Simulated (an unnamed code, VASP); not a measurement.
Two plane-wave programs on ZrSeS

INCAR

```
SYSTEM = ZrSeS
  PREC = Accurate
  ENCUT = 520
  EDIFF = 1E-6
  ISMEAR = 0
  SIGMA = 0.05
  LREAL = .FALSE.
  LASPH = .TRUE.
  NELM = 100
  ALGO = Fast
  ISIF = 2
  LWAVE = .FALSE.
  LCHARG = .FALSE.
  LDIPOL = .TRUE.
  IDIPOL = 3
  DIPOL = 0.5 0.5 0.387
  GGA = PE
  IVDW = 12
  NBANDS = 33
```

Contents of KPOINTS:

```
Automatic mesh
0
G
  9 9 1
  0 0 0
```

File POSCAR:

```
ZrSeS
1.0
    3.6033653361      0.0000000000      0.0000000000
   -1.8016826680      3.1206059202      0.0000000000
    0.0000000000      0.0000000000     24.0249964685
Zr S Se
2 2 2
Direct
    0.0000000000      0.0000000000      0.2603795967
    0.0000000000      0.3333333333      0.5145733741
    0.3333333333      0.6666666667      0.3229112641
    0.3333333333      1.0000000000      0.4520388082
    0.3333333333      0.6666666667      0.1873049183
    0.3333333333      1.0000000000      0.5876497627
```

Input for the unnamed code:

```yaml
crystal:
  lattice:
    - [3.6033653361, 0.0, 0.0]
    - [-1.801682668, 3.1206059202, 0.0]
    - [0.0, 0.0, 24.0249964685]
  atoms:
    - { symbol: Zr, position: [0.0, 0.0, 0.2603795967] }
    - { symbol: S, position: [0.3333333333, 0.6666666667, 0.3229112641] }
    - { symbol: Se, position: [0.3333333333, 0.6666666667, 0.1873049183] }
    - { symbol: Zr, position: [0.0, 0.3333333333, 0.5145733741] }
    - { symbol: S, position: [0.3333333333, 1.0, 0.4520388082] }
    - { symbol: Se, position: [0.3333333333, 1.0, 0.5876497627] }
basis:
  ecutwfc: 420
  ecutrho_ratio: 6
kpoints:
  mp_grid: { grid: [9, 9, 1] }
hamiltonian:
  xc: pbe
  dispersion: d3bj
scf:
  occupations: { method: gaussian, width: 0.05 }
output:
  forces: true
  eigenvalues: true
efield:
  axis: 3
  dipole_correction: true
  ramp_width: 0.04
```

The cell was built by a generator and needn't be a form met in nature.

Alike in both runs: task single point; functional PBE; dispersion D3(BJ); k mesh 9 × 9 × 1; occupations gaussian, width 0.05 eV; no spin polarisation.

|  | VASP | unnamed code |
| --- | --- | --- |
| version | VASP 6.6.1 | unnamed code |
| potentials or method | VASP PAW PBE potentials, release 64 (Zr_sv, S, Se) | scalar-relativistic, plane waves, PAW |
| plane-wave cutoff (eV) | 520 | 420 |
| valence electrons in the cell | 48 | 68 |

```tsv
	VASP	unnamed code	unnamed code less VASP
gap on the k mesh at the Fermi level (eV)	0.65	0.65	-0.001
rms of the force components (eV/Å)	0.026	0.026	-0.0008
```

With one functional, cell and mesh, what is left measures potentials, basis and numerics. The two sets of potentials don't hold the same shells in valence.

Expect the measured gap to be larger: semilocal functionals such as PBE lack the derivative discontinuity.

Run times:

|  | unnamed code | VASP |
| --- | --- | --- |
| wall time | 34 s | not given |
| run on | 1 thread | 1 core |
| processor | Intel Xeon Platinum 8488C (Sapphire Rapids) | Intel Xeon Platinum 8259CL (Skylake/Cascade Lake) |
| launch command | `dft run input.yaml --threads 1 --pin off --max-ram 3072MiB --backend cpu --events-out ev --progress --plain --runs-dir out` | `mpirun -np 1 vasp_std > vasp.out` |

Each run was timed once on a shared host, so it is rough. A run may also have computed things that aren't shown. The unnamed code was a development build.
